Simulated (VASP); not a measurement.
VASP runs on Sr (fcc) share one base input (PBE GGA, plane waves, VASP's PBE PAW potentials (set 64)) and change the settings named in each case.

File KPOINTS:
```
Automatic mesh
0
Gamma
9 9 9
0 0 0
```

POSCAR:
```
Sr
1
    0.0000000000     3.0730830000     3.1201100000
    3.0870310000     0.0000000000     3.1201100000
    3.0870310000     3.0730830000     0.0000000000
Sr
1
Direct
  0.0000000000   0.0000000000   0.0000000000
```

INCAR:
```
SYSTEM = Sr
PREC = Accurate; ENCUT = 400; LREAL = .FALSE.
LASPH = .TRUE.
EDIFF = 1E-6; NELM = 100; ALGO = Normal
LMAXMIX = 4
ISMEAR = 1; SIGMA = 0.1
GGA = PE
ISIF = 2
LWAVE = .FALSE.; LCHARG = .FALSE.
```

POTCAR, in this order: Sr_sv (PBE.64 set). Program: vasp_std.

```tsv
change	pressure (GPa)	electronic steps
base run	-0.84	11
EDIFF = 1E-2	-1.61	6
EDIFF = 1E-3	-0.78	8
EDIFF = 1E-4	-0.80	9
EDIFF = 1E-5	-0.84	11
EDIFF = 1E-8	-0.84	15
```

At EDIFF = 1E-2 the electronic loop stops too early, and the pressure of -1.61 GPa is an artefact of that. From 1E-5 on, the pressure holds at -0.84 GPa.

Left out are runs that ran out of time, are held back, or changed the cell or the kind of run, fixed moments of cells without a moment, rows past the twelfth, gaps on odd meshes, pressures of charged cells and columns that move by less than the noise.

The compound is Sr in the fcc structure. The cell was not relaxed at this level, it is distorted from the ideal structure.
